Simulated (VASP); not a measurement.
The cell holds one AuAl₂ (fluorite) (110) slab, with vacuum along c, ions free to move until forces fall under 0.03 eV/Å, no reconstruction beyond this cell, dipole correction on.

Consider the following.

```
Al2Au
1.0
    4.28255     0.00000     0.00000
    0.00000     6.05644     0.00000
    0.00000     0.00000    27.98876
Al Au
12 6
Cartesian
  2.14128   1.54074   8.61720
  0.00000   1.51519  10.78332
  0.00000   4.54126  10.78332
  2.14128   4.51570   8.61720
  2.14128   1.51350  12.93736
  0.00000   1.51472  15.05140
  0.00000   4.54172  15.05140
  2.14128   4.54294  12.93736
  2.14128   1.51303  17.20544
  0.00000   1.48748  19.37156
  0.00000   4.56896  19.37156
  2.14128   4.54341  17.20544
  0.00000   0.00000   8.67132
  2.14128   3.02822  10.80731
  0.00000   0.00000  12.91668
  2.14128   3.02822  15.07208
  0.00000   0.00000  17.18146
  2.14128   3.02822  19.31744
```

Level of theory: PBE GGA, VASP's PBE PAW potentials (set 64) (plane waves; VASP 6.6.1). Numerical set-up: 400 eV cut-off, 7×5×1 Γ-centred mesh, first-order Methfessel-Paxton smearing of 0.10 eV, potentials Al Au.

Slab and bulk use different k-meshes, so the surface energy is good to a few per cent at best. Unless said otherwise, spin-orbit coupling is left out, though it shifts the bands of the heavy elements here.

Q: Predict its surface energy, work function, band gap (on the k-mesh).

A: 
```json
{
 "surface_energy": "1.13 J/m²",
 "work_function": "4.53 eV",
 "band gap (on the k-mesh)": "none (metal, semimetal or under 0.01 eV)"
}
```

The cell is a thin slab with vacuum, built from AuAl2 (fluorite): (110) face.
